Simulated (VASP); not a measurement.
A cell of PbO (litharge) near equilibrium:

```yaml
crystal:
  lattice:
    - [3.99662, 0.00000, 0.00000]
    - [0.00000, 3.99662, 0.00000]
    - [0.00000, 0.00000, 5.26154]
  atoms:
    - { symbol: Pb, position: [0.50000, 0.00000, 0.77373] }
    - { symbol: Pb, position: [0.00000, 0.50000, 0.22627] }
    - { symbol: O, position: [0.50000, 0.50000, 0.00000] }
    - { symbol: O, position: [0.00000, 0.00000, 0.00000] }
```

Method: r2SCAN meta-GGA, VASP's PBE PAW potentials (set 64) (plane waves; VASP).

Unless said otherwise, spin-orbit coupling is left out, though it shifts the bands of the heavy elements here.

```tsv
run	ΔE (meV/atom)	σxx	σyy	σzz	largest shear component, with its sign (GPa)	largest force (eV/Å)	gap (eV)
as it is	0.0	-0.03	-0.03	-0.06	0.00	0.018	1.77
after one change	0.0	-0.29	-0.29	-0.36	0.00	0.001	1.91
```
The FFT grid differs between the two runs, so the ΔE of 0.0 is not resolved and doesn't show that the change costs no energy. Stress is in GPa, positive when the cell is compressed; gaps are those on the k-mesh, and 0.00 means metallic.

Question: What was changed between the two runs?
A) uniaxial strain of +3.0 % along y
B) uniaxial strain of +3.0 % along z with the ions relaxed
C) biaxial strain of -2.0 % in the xz plane
D) shear strain γ_xz = -1.5 %

Answer: B, uniaxial strain of +3.0 % along z with the ions relaxed

The compound is PbO in the litharge structure.
